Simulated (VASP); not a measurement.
All values below come from PBEsol GGA, VASP's PBE PAW potentials (set 64) (plane waves; VASP).

A VASP calculation is set up with these files.

KPOINTS:
```
k-points along high-symmetry lines
10
Line-mode
Reciprocal
  0.000000   0.000000   0.000000 ! GAMMA
  0.500000   0.000000   0.000000 ! M

  0.500000   0.000000   0.000000 ! M
  0.333333   0.333333   0.000000 ! K

  0.333333   0.333333   0.000000 ! K
  0.000000   0.000000   0.000000 ! GAMMA

  0.000000   0.000000   0.000000 ! GAMMA
  0.000000   0.000000   0.500000 ! A

  0.000000   0.000000   0.500000 ! A
  0.500000   0.000000   0.500000 ! L

  0.500000   0.000000   0.500000 ! L
  0.333333   0.333333   0.500000 ! H

  0.333333   0.333333   0.500000 ! H
  0.000000   0.000000   0.500000 ! A

  0.500000   0.000000   0.500000 ! L
  0.500000   0.000000   0.000000 ! M

  0.333333   0.333333   0.500000 ! H
  0.333333   0.333333   0.000000 ! K
```

POSCAR:
```
As
1
    3.0904235805    -0.0000000000     0.0000000000
   -1.5452117903     2.6763861912     0.0000000000
    0.0000000000    -0.0000000000     4.4776254914
As
2
Direct
  0.3333330000   0.6666670000   0.2500000000
  0.6666670000   0.3333330000   0.7500000000
```

**INCAR**
```
! general
SYSTEM  = As
PREC    = Accurate
ENCUT   = 400
LREAL   = F
LASPH   = T
ICHARG  = 11

! electronic loop
EDIFF   = 1E-7
NELM    = 100
ALGO    = Normal
LMAXMIX = 4

! smearing
ISMEAR  = 0
SIGMA   = 0.05

! functional
GGA     = PS

! output
LWAVE   = F
LCHARG  = F
LORBIT  = 11
```

POTCAR, in this order: As (PBE.64 set). Program: vasp_std. Read from the step before: CHGCAR.

The resulting files:

**OSZICAR**
```
       N       E                     dE             d eps       ncg     rms          rms(c)
DAV:   1     0.215043995822E+02    0.21504E+02   -0.37188E+03  1620   0.750E+02
DAV:   2    -0.906567857222E+01   -0.30570E+02   -0.29478E+02  2559   0.109E+02
DAV:   3    -0.100655686213E+02   -0.99989E+00   -0.95084E+00  1834   0.220E+01
DAV:   4    -0.100714970323E+02   -0.59284E-02   -0.59256E-02  2005   0.157E+00
DAV:   5    -0.100715062556E+02   -0.92233E-05   -0.92239E-05  1823   0.590E-02
DAV:   6    -0.100715062905E+02   -0.34857E-07   -0.34438E-07  2033   0.293E-03
   1 F= -.10071506E+02 E0= -.10070829E+02  d E =-.135432E-02
```

OUTCAR:
```
 val. band max:        6.9124836034   @ k =   0.4630   0.0741   0.5000

 cond. band min:       6.9483353760   @ k =   0.4444   0.0000   0.0000



 k-point     1 :       0.0000    0.0000    0.0000
  band No.  band energies     occupation
      1      -8.7176      2.00000
      2      -2.7070      2.00000
      3       0.1077      2.00000
      4       9.3808      0.00000
      5       9.3809      0.00000
      6      11.6742      0.00000
      7      11.6742      0.00000
      8      14.1000      0.00000
      9      14.4104      0.00000

 k-point     2 :       0.0556    0.0000    0.0000
  band No.  band energies     occupation
      1      -8.6575      2.00000
      2      -2.6616      2.00000
      3       0.1695      2.00000
      4       8.7788      0.00000
      5       9.1680      0.00000
      6      11.4265      0.00000
      7      11.7862      0.00000
      8      13.9066      0.00000
      9      14.8455      0.00000

 k-point     3 :       0.1111    0.0000    0.0000
  band No.  band energies     occupation
      1      -8.4776      2.00000
      2      -2.5292      2.00000
      3       0.3544      2.00000
      4       7.4759      0.00000
      5       8.6796      0.00000
      6      10.7263      0.00000
      7      11.9589      0.00000
      8      13.3467      0.00000
      9      15.3660      0.00000

 k-point     4 :       0.1667    0.0000    0.0000
  band No.  band energies     occupation
      1      -8.1792      2.00000
      2      -2.3227      2.00000
      3       0.6604      2.00000
      4       5.9923      2.00000
      5       8.1125      0.00000
      6       9.7792      0.00000
      7      11.9997      0.00000
      8      12.4824      0.00000
      9      14.6143      0.00000

 k-point     5 :       0.2222    0.0000    0.0000
  band No.  band energies     occupation
      1      -7.7652      2.00000
      2      -2.0733      2.00000
      3       1.0838      2.00000
      4       4.5471      2.00000
...
```

The density is held fixed in this step, so its total energy and stress have no physical meaning. This cell is a metal: bands cross the Fermi level, and the "val. band max" and "cond. band min" are only the sampled levels next to it, not the edges of a gap.

The structure was generated: As was put into the hcp type (P6_3/mmc), which need not be its known phase. It was relaxed first.
